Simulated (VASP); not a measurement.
A convergence study with VASP on BP (zinc blende): one setting is varied, all else stays as given below, so the limit is that of these other settings.

```xyz
2
Lattice="0.0000 2.2700 2.2700 2.2700 0.0000 2.2700 2.2700 2.2700 0.0000" Properties=species:S:1:pos:R:3 pbc="T T T"
B      0.0000     0.0000     0.0000
P      1.1350     1.1350     1.1350
```

The numbers are results of LDA (Ceperley-Alder, Perdew-Zunger), VASP's LDA PAW potentials (set 64) (plane waves; VASP), not measurements. The tightest run used: 700 eV cut-off, 19×19×19 Γ-centred mesh, Gaussian smearing of 0.050 eV, potentials B P.

The settings run are 1×1×1 mesh; 2×2×2 mesh; 3×3×3 mesh; 4×4×4 mesh; 5×5×5 mesh; 6×6×6 mesh; 7×7×7 mesh; 8×8×8 mesh; 9×9×9 mesh; 10×10×10 mesh; 11×11×11 mesh; 12×12×12 mesh; 13×13×13 mesh; 14×14×14 mesh; 15×15×15 mesh; 16×16×16 mesh; 17×17×17 mesh; 18×18×18 mesh; 19×19×19 mesh. From which on does the energy per atom stay within 0.01 eV/atom of the tightest run?

From 6×6×6 mesh on: it is off by 0.0088 there and by no more than 0.01 in any finer run, while 5×5×5 mesh is off by 0.0267.
```tsv
setting	E (eV/atom)	pressure (GPa)	irreducible k-points	difference judged (eV/atom)
1×1×1 mesh	3.7870	99.94	1	10.9813
2×2×2 mesh	-5.7487	9.43	3	1.4456
3×3×3 mesh	-6.8800	-2.07	4	0.3143
4×4×4 mesh	-7.1079	-4.46	8	0.0865
5×5×5 mesh	-7.1677	-5.15	10	0.0267
6×6×6 mesh	-7.1855	-5.38	16	0.0088
7×7×7 mesh	-7.1913	-5.46	20	0.0031
8×8×8 mesh	-7.1932	-5.48	29	0.0011
9×9×9 mesh	-7.1939	-5.50	35	0.0004
10×10×10 mesh	-7.1942	-5.50	47	0.0002
11×11×11 mesh	-7.1943	-5.50	56	0.0001
12×12×12 mesh	-7.1943	-5.50	72	0.0000
13×13×13 mesh	-7.1943	-5.50	84	0.0000
14×14×14 mesh	-7.1943	-5.50	104	0.0000
15×15×15 mesh	-7.1943	-5.50	120	0.0000
16×16×16 mesh	-7.1943	-5.50	145	0.0000
17×17×17 mesh	-7.1943	-5.50	165	0.0000
18×18×18 mesh	-7.1943	-5.50	195	0.0000
19×19×19 mesh	-7.1943	-5.50	220	0.0000
```

The compound is BP in the zinc blende structure. The cell was not relaxed at this level.
